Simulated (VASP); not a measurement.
A convergence study with VASP on SiC (wurtzite): one setting is varied, all else stays as given below, so the limit is that of these other settings.

```
CELL_PARAMETERS angstrom
      1.54000    -2.66736     0.00000
      1.54000     2.66736     0.00000
      0.00000     0.00000     5.05000
ATOMIC_POSITIONS crystal
  Si 0.66667 0.33333 0.50000
  Si 0.33333 0.66667 0.00000
  C  0.66667 0.33333 0.87500
  C  0.33333 0.66667 0.37500
```

Level of theory: LDA (Ceperley-Alder, Perdew-Zunger), VASP's LDA PAW potentials (set 64) (plane waves; VASP). The tightest run used: 700 eV cut-off, 17×17×9 Γ-centred mesh, Gaussian smearing of 0.050 eV, potentials Si C.

Task: The settings run are 1×1×1 mesh; 2×2×1 mesh; 3×3×2 mesh; 4×4×2 mesh; 5×5×3 mesh; 6×6×3 mesh; 8×8×4 mesh; 9×9×5 mesh; 10×10×6 mesh; 11×11×6 mesh; 12×12×7 mesh; 13×13×7 mesh; 14×14×8 mesh; 15×15×8 mesh; 16×16×9 mesh; 17×17×9 mesh. From which on does the energy per atom stay within 0.005 eV/atom of the tightest run?

Result: From 6×6×3 mesh on: it is off by 0.0045 there and by no more than 0.005 in any finer run, while 5×5×3 mesh is off by 0.0109.
| setting | E (eV/atom) | pressure (GPa) | irreducible k-points | difference judged (eV/atom) |
|---|---|---|---|---|
| 1×1×1 mesh | -3.2652 | 17.44 | 1 | 5.0536 |
| 2×2×1 mesh | -7.9115 | -4.62 | 2 | 0.4073 |
| 3×3×2 mesh | -8.1910 | -3.93 | 6 | 0.1279 |
| 4×4×2 mesh | -8.2869 | -4.44 | 8 | 0.0320 |
| 5×5×3 mesh | -8.3080 | -4.67 | 10 | 0.0109 |
| 6×6×3 mesh | -8.3144 | -4.69 | 14 | 0.0045 |
| 8×8×4 mesh | -8.3187 | -4.70 | 30 | 0.0002 |
| 9×9×5 mesh | -8.3187 | -4.70 | 36 | 0.0001 |
| 10×10×6 mesh | -8.3188 | -4.70 | 56 | 0.0000 |
| 11×11×6 mesh | -8.3188 | -4.70 | 64 | 0.0000 |
| 12×12×7 mesh | -8.3189 | -4.70 | 76 | 0.0000 |
| 13×13×7 mesh | -8.3189 | -4.70 | 84 | 0.0000 |
| 14×14×8 mesh | -8.3189 | -4.70 | 120 | 0.0000 |
| 15×15×8 mesh | -8.3189 | -4.70 | 135 | 0.0000 |
| 16×16×9 mesh | -8.3189 | -4.70 | 150 | 0.0000 |
| 17×17×9 mesh | -8.3189 | -4.70 | 165 | 0.0000 |

The compound is SiC in the wurtzite structure, the rare 2H polytype. The cell was not relaxed at this level.
